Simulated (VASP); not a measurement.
# LuBi (Fm-3m) in VASP: further runs

The runs below take LuBi through electric field gradients, with LDA.

All numbers are computed with VASP 6.6.1; they aren't measurements. Logs are shortened: lines on timing, memory, paths and dates and some standing lists are left out, and cuts for length are marked.

## 1. The cell of the first run

It takes space group Fm-3m (No. 225, cubic). Conventional cell: a = 4.571 Å, b = 4.571 Å, c = 4.571 Å, α = 90.00°, β = 90.00°, γ = 90.00°. Lu (site symmetry m-3m) has 6 Bi at 2.29 Å within 3.0 Å. Within 3.0 Å of Bi (site symmetry m-3m) lie 6 Lu at 2.29 Å.

## 2. Electric field gradients, LDA (11.94 Å³/atom)

Input file INCAR:

```
PREC = Accurate
ENCUT = 520
EDIFF = 1E-8
ISMEAR = -1
SIGMA = 0.05
LREAL = F
LASPH = T
NELM = 100
ALGO = Normal
ISIF = 2
LWAVE = F
LCHARG = F
GGA = CA
LEFG = T
NBANDS = 27
```

Input file KPOINTS:

```
Automatic mesh
0
Gamma
  10 10 10
```

Input file POSCAR:

```
LuBi
1.0
    0.0000000000      2.2855488196      2.2855488196
    2.2855488196      0.0000000000      2.2855488196
    2.2855488196      2.2855488196      0.0000000000
Lu Bi
1 1
Direct
    0.5000000000      0.5000000000      0.5000000000
    0.0000000000      0.0000000000      0.0000000000
```

Potentials or basis: VASP PAW PBE potentials, release 64 (Lu, Bi_d).

Run with:

```sh
cat potpaw_PBE.64/Lu/POTCAR potpaw_PBE.64/Bi_d/POTCAR > POTCAR
mpirun -np 1 vasp_std > vasp.out
```

OUTCAR:

```text
PREC = Accurate
   ENCUT = 520
   EDIFF = 1E-8
   ISMEAR = -1
   LREAL = F
   LASPH = T
   NELM = 100
   ISIF = 2
   GGA = CA

 ion  position               nearest neighbor table
   1  0.500  0.500  0.500-   2 2.29   2 2.29   2 2.29   2 2.29   2 2.29   2 2.29
   2  0.000  0.000  0.000-   1 2.29   1 2.29   1 2.29   1 2.29   1 2.29   1 2.29

  LATTYP: Found a face centered cubic cell.
 ALAT       =     4.5710976392

  Lattice vectors:

 A1 = (   0.0000000000,   2.2855488196,   2.2855488196)
 A2 = (   2.2855488196,   0.0000000000,   2.2855488196)
 A3 = (   2.2855488196,   2.2855488196,   0.0000000000)

Analysis of symmetry for initial positions (statically):
=====================================================================
 Subroutine PRICEL returns:
 Original cell was already a primitive cell.

 Routine SETGRP: Setting up the symmetry group for a
 face centered cubic supercell.

 Subroutine GETGRP returns: Found 48 space group operations
 (whereof 48 operations were pure point group operations)
 out of a pool of 48 trial point group operations.

The static configuration has the point symmetry O_h .

Analysis of symmetry for dynamics (positions and initial velocities):
=====================================================================
 Subroutine PRICEL returns:
 Original cell was already a primitive cell.

 Routine SETGRP: Setting up the symmetry group for a
 face centered cubic supercell.

 Subroutine GETGRP returns: Found 48 space group operations
 (whereof 48 operations were pure point group operations)
 out of a pool of 48 trial point group operations.

The dynamic configuration has the point symmetry O_h .

 Subroutine INISYM returns: Found 48 space group operations
 (whereof 48 operations are pure point group operations),
 and found     1 'primitive' translations

----------------------------------------------------------------------------------------

                                     Primitive cell

  volume of cell :      23.8782

  direct lattice vectors                    reciprocal lattice vectors
     0.000000000  2.285548820  2.285548820    -0.218765837  0.218765837  0.218765837
     2.285548820  0.000000000  2.285548820     0.218765837 -0.218765837  0.218765837
     2.285548820  2.285548820  0.000000000     0.218765837  0.218765837 -0.218765837

  length of vectors
     3.232254138  3.232254138  3.232254138     0.378913544  0.378913544  0.378913544

  position of ions in fractional coordinates (direct lattice)
     0.500000000  0.500000000  0.500000000
     0.000000000  0.000000000  0.000000000

  ion indices of the primitive-cell ions
   primitive index   ion index
                 1           1
                 2           2

----------------------------------------------------------------------------------------

 KPOINTS: Automatic mesh

Automatic generation of k-mesh.
 Grid dimensions read from file:
 generate k-points for:   10   10   10

 Generating k-lattice:

  Cartesian coordinates                     Fractional coordinates (reciprocal lattice)
    -0.021876584  0.021876584  0.021876584     0.100000000  0.000000000  0.000000000
     0.021876584 -0.021876584  0.021876584     0.000000000  0.100000000  0.000000000
     0.021876584  0.021876584 -0.021876584     0.000000000  0.000000000  0.100000000

  Length of vectors
     0.037891354  0.037891354  0.037891354

  Shift w.r.t. Gamma in fractional coordinates (k-lattice)
     0.000000000  0.000000000  0.000000000

 Subroutine IBZKPT returns following result:
 ===========================================

 Found     47 irreducible k-points:

 Following reciprocal coordinates:
            Coordinates               Weight
  0.000000  0.000000  0.000000      1.000000
  0.100000  0.000000  0.000000      8.000000
  0.200000  0.000000  0.000000      8.000000
  0.300000  0.000000  0.000000      8.000000
  0.400000  0.000000  0.000000      8.000000
  0.500000  0.000000  0.000000      4.000000
[... 16 lines left out ...]
  0.300000  0.300000  0.000000      6.000000
  0.400000  0.300000  0.000000     24.000000
 [... further k-points ...]
   k-points           NKPTS =     47   k-points in BZ     NKDIM =     47   number of bands    NBANDS=     27
   number of dos      NEDOS =    301   number of ions     NIONS =      2
   total plane-waves  NPLWV =  13824
   dimension x,y,z NGX =    24 NGY =   24 NGZ =   24
   dimension x,y,z NGXF=    48 NGYF=   48 NGZF=   48
   ions per type =               1   1
   NGX,Y,Z   is equivalent  to a cutoff of  12.34, 12.34, 12.34 a.u.
   NGXF,Y,Z  is equivalent  to a cutoff of  24.69, 24.69, 24.69 a.u.
 SYSTEM =  unknown system
   PREC   = accura    normal or accurate (medium, high low for compatibility)
   ISTART =      0    job   : 0-new  1-cont  2-samecut
   ICHARG =      2    charge: 1-file 2-atom 10-const
   ISPIN  =      1    spin polarized calculation?
   LNONCOLLINEAR =      F non collinear calculations
   LSORBIT =      F    spin-orbit coupling
   LASPH  =      T    aspherical Exc in radial PAW
   ENCUT  =  520.0 eV  38.22 Ry    6.18 a.u.   6.01  6.01  6.01*2*pi/ulx,y,z
   NELM   =    100;   NELMIN=  2; NELMDL= -5     # of ELM steps
   EDIFF  = 0.1E-07   stopping-criterion for ELM
   LREAL  =      F    real-space projection
   EDIFFG = 0.1E-06   stopping-criterion for IOM
   NSW    =      0    number of steps for IOM
   IBRION =     -1    ionic relax: 0-MD 1-quasi-New 2-CG
   NFREE  =      0    steps in history (QN), initial steepest desc. (CG)
   ISIF   =      2    stress and relaxation
   ISYM   =      2    0-nonsym 1-usesym 2-fastsym
   POTIM  = 0.5000    time-step for ionic-motion
   TEBEG  =    0.0;   TEEND  =   0.0 temperature during run
   PSTRESS=    0.0 pullay stress
   NELECT =      40.0000    total number of electrons
   NUPDOWN=      -1.0000    fix difference up-down
   EMIN   =  10.00;   EMAX   =-10.00  energy-range for DOS
   EFERMI =   0.00;   METHOD = LEGACY
   ISMEAR =    -1;   SIGMA  =   0.05  broadening in eV -4-tet -1-fermi 0-gaus
   EFERMI_NEDOS =   21; number of points for ismear=-14 and -15
   IALGO  =     38    algorithm
   IMIX   =      4    mixing-type and parameters
     AMIX     =   0.40;   BMIX     =  1.00
     AMIX_MAG =   1.60;   BMIX_MAG =  1.00
  volume/ion in A,a.u.               =      11.94        80.57
  Fermi-wavevector in a.u.,A,eV,Ry     =   1.944290  3.674175 51.433597  3.780263
  Thomas-Fermi vector in A             =   2.973270
   LORBIT       =      0    0 simple, 1 ext, 2 COOP (PROOUT), +10 PAW based schemes
   GGA     = CA    functional components
   LHFCALC =     F    Hartree Fock is set to
   AEXX    =    0.0000 exact exchange contribution
   IVDW    =     0    specifies the selected vdW correction
   LEPSILON=     F    determine dielectric tensor
   LRPA    =     F    only Hartree local field effects (RPA)
 non-spin polarized calculation
  energy-cutoff  :      520.00
  volume of cell :       23.88
 maximum number of plane-waves:       656
   NGX = 13   NGY = 13   NGZ = 13

 number of electron      40.0000005 magnetization

 Free energy of the ion-electron system (eV)
  ---------------------------------------------------
  ext. energy  EPLUGINS =         0.00000000
  ---------------------------------------------------
  free energy    TOTEN  =         4.94237582 eV

  energy without entropy =        4.94465921  energy(sigma->0) =        4.94351751

 E-fermi :  16.1270     XC(G=0): -16.1254

 val. band max:       16.0240551593   @ k =   0.1000   0.0000   0.0000
 cond. band min:      16.2307908635   @ k =   0.0000   0.0000   0.0000
 fundamental gap:      0.2067357042
 Fermi energy:        16.1270328098

 k-point     1 :       0.0000    0.0000    0.0000
  band No.  band energies     occupation
      1     -40.3618      2.00000
      2     -11.4817      2.00000
      3     -11.4817      2.00000
      4     -11.4817      2.00000
      5      -9.3668      2.00000
      6      -9.3668      2.00000
[... 19 lines left out ...]
     26      21.7291      0.00000
     27      29.8625      0.00000

 k-point     2 :       0.1000    0.0000    0.0000
  band No.  band energies     occupation
      1     -40.3472      2.00000
      2     -11.8305      2.00000
      3     -11.8305      2.00000
      4     -11.7879      2.00000
      5      -9.0011      2.00000
      6      -9.0011      2.00000
[... 652 lines left out ...]
 k-point    24 :       0.4000    0.3000    0.0000
  band No.  band energies     occupation
      1     -40.2397      2.00000
      2     -13.3982      2.00000
      3     -12.2004      2.00000
      4     -12.2002      2.00000
      5      -9.1181      2.00000
      6      -8.8720      2.00000
[... 19 lines left out ...]
     26      29.4059      0.00000
     27      30.0068      0.00000

 [... further k-points ...]

------------------------ aborting loop because EDIFF is reached ----------------------------------------

  FORCE on cell =-STRESS in cart. coord.  units (eV):
  Direction    XX          YY          ZZ          XY          YZ          ZX
  --------------------------------------------------------------------------------------
  -------------------------------------------------------------------------------------
  Total       51.9317824     51.9317824     51.9317824      0.0000000      0.0000000     -0.0000000
  in kB     3484.5147582   3484.5147582   3484.5147582      0.0000000      0.0000000     -0.0000000
  external PRESSURE =    3484.5147582 kB  Pullay stress =       0.0000000 kB

 VOLUME and BASIS-vectors are now :
 -----------------------------------------------------------------------------
  energy-cutoff  :      520.00
  volume of cell :       23.88
      direct lattice vectors                 reciprocal lattice vectors
     0.000000000  2.285548820  2.285548820    -0.218765837  0.218765837  0.218765837
     2.285548820  0.000000000  2.285548820     0.218765837 -0.218765837  0.218765837
     2.285548820  2.285548820  0.000000000     0.218765837  0.218765837 -0.218765837

 POSITION                                       TOTAL-FORCE (eV/Angst)
 -----------------------------------------------------------------------------------
      2.28555      2.28555      2.28555         0.000000      0.000000      0.000000
      0.00000      0.00000      0.00000        -0.000000     -0.000000     -0.000000
 -----------------------------------------------------------------------------------
    total drift:                                0.000000     -0.000000      0.000000

  FREE ENERGIE OF THE ION-ELECTRON SYSTEM (eV)
  ---------------------------------------------------
  free  energy   TOTEN  =         4.9423758151 eV

  energy  without entropy=        4.9446592089  energy(sigma->0) =        4.94351751

 Electric field gradients (V/A^2)
---------------------------------------------------------------------
 ion       V_xx      V_yy      V_zz      V_xy      V_xz      V_yz
---------------------------------------------------------------------
   1      -0.000    -0.000    -0.000    -0.001    -0.001    -0.001
   2      -0.000    -0.000     0.000    -0.000    -0.000    -0.000
---------------------------------------------------------------------

 Electric field gradients after diagonalization (V/A^2)
 (convention: |V_zz| > |V_xx| > |V_yy|)
----------------------------------------------------------------------
 ion       V_xx      V_yy      V_zz     asymmetry (V_yy - V_xx)/ V_zz
----------------------------------------------------------------------
   1       0.001     0.001    -0.001       0.000
   2       0.000     0.000    -0.001       0.000
----------------------------------------------------------------------

           NMR quadrupolar parameters

 Cq : quadrupolar parameter    Cq=e*Q*V_zz/h
 eta: asymmetry parameters     (V_yy - V_xx)/ V_zz
 Q  : nuclear electric quadrupole moment in mb (millibarn)
----------------------------------------------------------------------
 ion       Cq(MHz)       eta       Q (mb)
----------------------------------------------------------------------
   1      -0.000       0.000       1.000
   2      -0.000       0.000       1.000
----------------------------------------------------------------------
```

It took 16 s on 1 thread of AMD EPYC 9R45 (Zen 5), shared host; peak memory 0.13 GiB.

Results:

- Free energy: 4.9424 eV
- Pressure: 348.5 GPa
- Band gap on the k mesh: zero (bands 20 and 21 overlap by 2.52 eV)
- Largest electric field gradient by atom: under 0.05 V/Å² on every atom

Levels at points of the mesh, in eV from the Fermi level:
```csv
k point,band 18,band 19,band 20,band 21,band 22,band 23
"(0.00, 0.00, 0.00)",0.10,0.10,0.10,3.98,3.98,4.32
"(0.50, 0.00, 0.00)",-5.51,-4.96,-4.96,2.73,2.73,4.74
"(0.50, 0.50, 0.00)",-3.71,-3.40,1.66,1.66,5.43,5.43
```

Caveat: the cell stands under pressure; the PAW data sets were made with another functional, which shifts forces and pressure a little; spin-orbit coupling is left out, which moves the levels of the heavy elements.

(Continued in part 2 of 3.)

The gap in the log of VASP goes by the Fermi energy; the results here count the filled bands.